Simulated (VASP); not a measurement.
Level of theory: SCAN meta-GGA, VASP's PBE PAW potentials (set 64) (plane waves; VASP 6.6.1).

VASP ran on this input.

### POSCAR
```
TiN
1
    0.0000000000     2.1179192017     2.1179192017
    2.1179192017    -0.0000000000     2.1179192017
    2.1179192017     2.1179192017    -0.0000000000
Ti N
1 1
Direct
  0.0000000000   0.0000000000   0.0000000000
  0.5000000000   0.5000000000   0.5000000000
```

File KPOINTS:
```
Automatic mesh
0
Gamma
17 17 17
0 0 0
```

**INCAR**
```
NEDOS=601
ALGO=Normal   # blocked Davidson
LMIXTAU=.True.
LORBIT=11   # lm-projected
LMAXMIX=4   # l cut-off of mixed one-centre charges
ISMEAR=-5
SYSTEM=TiN
METAGGA=SCAN
NELM=100   # most electronic steps
ISIF=2   # forces and stress, cell fixed
PREC=Accurate
LREAL=.False.   # projection in real space or not
LWAVE=.False.
LCHARG=.False.
LASPH=.True.   # aspherical one-centre terms
ENCUT=520
EDIFF=1E-7
```

File KPOINTS_OPT:
```
k-points along high-symmetry lines
10
Line-mode
Reciprocal
  0.000000   0.000000   0.000000 ! GAMMA
  0.500000   0.000000   0.500000 ! X

  0.500000   0.000000   0.500000 ! X
  0.625000   0.250000   0.625000 ! U

  0.375000   0.375000   0.750000 ! K
  0.000000   0.000000   0.000000 ! GAMMA

  0.000000   0.000000   0.000000 ! GAMMA
  0.500000   0.500000   0.500000 ! L

  0.500000   0.500000   0.500000 ! L
  0.500000   0.250000   0.750000 ! W

  0.500000   0.250000   0.750000 ! W
  0.500000   0.000000   0.500000 ! X
```

POTCAR, in this order: Ti_sv N (PBE.64 set). Program: vasp_std.

The resulting files:

OSZICAR:
```
       N       E                     dE             d eps       ncg     rms          rms(c)
DAV:   1     0.134686993123E+03    0.13469E+03   -0.90090E+03  3960   0.171E+03
DAV:   2    -0.256954237103E+02   -0.16038E+03   -0.15418E+03  4160   0.433E+02
DAV:   3    -0.386689683130E+02   -0.12974E+02   -0.12736E+02  4872   0.122E+02
DAV:   4    -0.393766401408E+02   -0.70767E+00   -0.70553E+00  5604   0.265E+01
DAV:   5    -0.393950272914E+02   -0.18387E-01   -0.18383E-01  5044   0.383E+00    0.196E+01
DAV:   6    -0.283401985866E+02    0.11055E+02   -0.32060E+01  5320   0.893E+01    0.511E+00
DAV:   7    -0.293588034312E+02   -0.10186E+01   -0.38343E+00  4672   0.268E+01    0.470E+00
DAV:   8    -0.292109051504E+02    0.14790E+00   -0.14150E+00  4440   0.170E+01    0.257E+00
DAV:   9    -0.292462198859E+02   -0.35315E-01   -0.81497E-01  4280   0.118E+01    0.623E-01
DAV:  10    -0.293065685206E+02   -0.60349E-01   -0.16178E-01  4272   0.417E+00    0.409E-01
DAV:  11    -0.293097853211E+02   -0.32168E-02   -0.22217E-02  4212   0.200E+00    0.220E-01
DAV:  12    -0.293135166426E+02   -0.37313E-02   -0.11021E-03  4868   0.431E-01    0.115E-01
DAV:  13    -0.293133083122E+02    0.20833E-03   -0.25817E-04  4076   0.251E-01    0.760E-02
DAV:  14    -0.293141438858E+02   -0.83557E-03   -0.27999E-04  3976   0.266E-01    0.714E-03
DAV:  15    -0.293141774270E+02   -0.33541E-04   -0.21522E-04  4000   0.235E-01    0.733E-03
DAV:  16    -0.293141423479E+02    0.35079E-04   -0.14136E-05  5200   0.433E-02    0.500E-03
DAV:  17    -0.293141280253E+02    0.14323E-04   -0.24854E-06  4060   0.197E-02    0.226E-03
DAV:  18    -0.293141718597E+02   -0.43834E-04   -0.26235E-06  4236   0.197E-02    0.155E-03
DAV:  19    -0.293141706127E+02    0.12470E-05   -0.36597E-07  4188   0.945E-03    0.707E-04
DAV:  20    -0.293141692297E+02    0.13830E-05   -0.33245E-08  2028   0.309E-03    0.381E-04
DAV:  21    -0.293141708649E+02   -0.16352E-05   -0.11797E-08  2036   0.130E-03    0.147E-04
DAV:  22    -0.293141701265E+02    0.73839E-06   -0.35740E-09  1996   0.899E-04    0.129E-04
DAV:  23    -0.293141707040E+02   -0.57754E-06   -0.14408E-09  2028   0.527E-04    0.200E-05
DAV:  24    -0.293141707822E+02   -0.78189E-07   -0.55114E-10  1996   0.243E-04
   1 F= -.29314171E+02 E0= -.29314171E+02  d E =0.000000E+00
       N       E                     dE             ncg
```

File OUTCAR:
```
------------------------ aborting loop because EDIFF is reached ----------------------------------------
  FORCE on cell =-STRESS in cart. coord.  units (eV):
  Direction    XX          YY          ZZ          XY          YZ          ZX
  --------------------------------------------------------------------------------------
  Total       -0.0002872     -0.0002872     -0.0002872      0.0000000     -0.0000000      0.0000000
  in kB       -0.0242213     -0.0242213     -0.0242213      0.0000000     -0.0000000      0.0000000
  external PRESSURE =      -0.0242213 kB  Pullay stress =       0.0000000 kB
  volume of cell :       19.00
      direct lattice vectors                 reciprocal lattice vectors
     0.000000000  2.117919202  2.117919202    -0.236080772  0.236080772  0.236080772
     2.117919202  0.000000000  2.117919202     0.236080772 -0.236080772  0.236080772
     2.117919202  2.117919202  0.000000000     0.236080772  0.236080772 -0.236080772
 POSITION                                       TOTAL-FORCE (eV/Angst)
 -----------------------------------------------------------------------------------
      0.00000      0.00000      0.00000        -0.000000      0.000000      0.000000
      2.11792      2.11792      2.11792         0.000000     -0.000000     -0.000000
 -----------------------------------------------------------------------------------
    total drift:                                0.000000     -0.000000     -0.000000
  FREE ENERGIE OF THE ION-ELECTRON SYSTEM (eV)
  ---------------------------------------------------
  free  energy   TOTEN  =       -29.3141707822 eV

  energy  without entropy=      -29.3141707822  energy(sigma->0) =      -29.31417078

 total charge

# of ion       s       p       d       tot
------------------------------------------
    1        2.180   6.231   1.935  10.346
    2        1.260   2.549   0.000   3.809
--------------------------------------------------
tot          3.439   8.781   1.935  14.155
```
(Selected blocks of OUTCAR.)

For a metal the tetrahedron method with Blöchl corrections gives inexact stress and forces.

The compound is TiN in the rock salt structure. It was relaxed first. The electron count is odd and the run is not spin-polarised, which forces a metal.
